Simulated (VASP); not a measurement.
Consider the following.

```xyz
4
Lattice="1.7449 -3.0222 0.0000 1.7449 3.0222 0.0000 0.0000 0.0000 11.1271" Properties=species:S:1:pos:R:3 pbc="T T T"
La     0.0000     0.0000     5.5636
La     0.0000     0.0000     0.0000
La     1.7449     1.0074     2.7818
La     1.7449    -1.0074     8.3454
```

The numbers are results of PBEsol GGA, VASP's PBE PAW potentials (set 64) (plane waves; VASP), not measurements. Numerical set-up: 500 eV cut-off, 10×10×3 Γ-centred mesh, first-order Methfessel-Paxton smearing of 0.10 eV, potentials La.

Energy and stress use the plane-wave basis of the starting cell, which is already compressed, to a pressure of about 5 GPa.

Q: The ions, cell shape and volume at an external pressure of 10.0 GPa are relaxed. What does this cell relax into?

A: 
```xyz
4
Lattice="1.6751 -2.9014 0.0000 1.6751 2.9014 0.0000 0.0000 0.0000 10.8790" Properties=species:S:1:pos:R:3 pbc="T T T"
La     3.3502     0.0000     5.4395
La     3.3502     0.0000    10.8790
La     1.6751     0.9671     2.7197
La     1.6751    -0.9671     8.1592
```
Space group P6_3/mmc (194), at a tolerance of 0.03 Å.

Q: How do energy and volume change from the first to the last step?

A: The energy (σ→0) changes by +134.7 meV/atom and the volume by -9.9 %, in 7 ionic steps.

The compound is La in the dhcp structure. This run relaxes it under an external pressure of 10 GPa, where dhcp is no longer the stable phase of La. Symmetry was kept, so distortions that lower it aren't found.
